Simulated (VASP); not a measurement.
Input for VASP

**INCAR**
```
! general
SYSTEM =AuI
PREC   =Accurate
ENCUT  =300
LREAL  =.False.   ! projection in real space or not
LASPH  =.True.   ! aspherical one-centre terms

! electronic loop
EDIFF  =1E-6
NELM   =100   ! most electronic steps
ALGO   =Normal   ! blocked Davidson
LMAXMIX=6

! smearing
ISMEAR =-1   ! Fermi-Dirac
SIGMA  =0.05   ! width (eV)

! ions
ISIF   =2   ! forces and stress, cell fixed

! output
LWAVE  =.False.
LCHARG =.False.
```

**POSCAR**
```
AuI
1
    4.4094000000     0.0000000000     0.0000000000
    0.0000000000     4.4094000000     0.0000000000
    0.0000000000     0.0000000000    14.2006200000
Au I
4 4
Direct
  0.7546080000   0.2489650000   0.7484490000
  0.2438970000   0.2609300000   0.2498620000
  0.2488060000   0.7600270000   0.7521100000
  0.7613190000   0.7300240000   0.2537670000
  0.0019720000   0.4993630000   0.6015510000
  0.0053040000   0.5037510000   0.0997380000
  0.4994130000   0.0059030000   0.3975800000
  0.4846810000  -0.0089630000   0.8969420000
```

**KPOINTS**
```
Automatic mesh
0
Gamma
4 4 1
0 0 0
```

POTCAR, in this order: Au I (LDA.64 set). Program: vasp_std.

**Question.** Write an equivalent input for Quantum ESPRESSO's pw.x.

**Answer.** One equivalent input (not run):
```
&CONTROL
  calculation = 'scf'
  pseudo_dir = './pseudo'
  outdir = './out'
  tprnfor = .true.
  tstress = .true.
/
&SYSTEM
  ibrav = 0
  nat = 8
  ntyp = 2
  ecutwfc = 76
  occupations = 'smearing'
  smearing = 'fermi-dirac'
  degauss = 0.003675
  input_dft = 'pz'
/
&ELECTRONS
  conv_thr = 7.3e-08
  electron_maxstep = 100
/
ATOMIC_SPECIES
  Au 196.967 Au.upf
  I 126.904 I.upf
CELL_PARAMETERS angstrom
     4.4094000    0.0000000    0.0000000
     0.0000000    4.4094000    0.0000000
     0.0000000    0.0000000   14.2006200
ATOMIC_POSITIONS crystal
  Au   0.7546080  0.2489650  0.7484490
  Au   0.2438970  0.2609300  0.2498620
  Au   0.2488060  0.7600270  0.7521100
  Au   0.7613190  0.7300240  0.2537670
  I    0.0019720  0.4993630  0.6015510
  I    0.0053040  0.5037510  0.0997380
  I    0.4994130  0.0059030  0.3975800
  I    0.4846810 -0.0089630  0.8969420
K_POINTS automatic
  4 4 1 0 0 0
```
What does not carry over: the potentials are each code's own (VASP's PAW set, PseudoDojo norm-conserving files in pw.x), so ENCUT and ecutwfc are chosen apart and not converted; conv_thr bounds pw.x's estimated SCF error, while EDIFF bounds the energy change between steps.

The structure comes from a computed database's AuI entry (P4_2/ncm); how it stands against other phases isn't given here. The cell was not relaxed at this level, atoms are displaced from their ideal sites. The k-mesh is coarse (spacing up to 0.44 per Å, 2π included), so the numbers may not be converged in it.
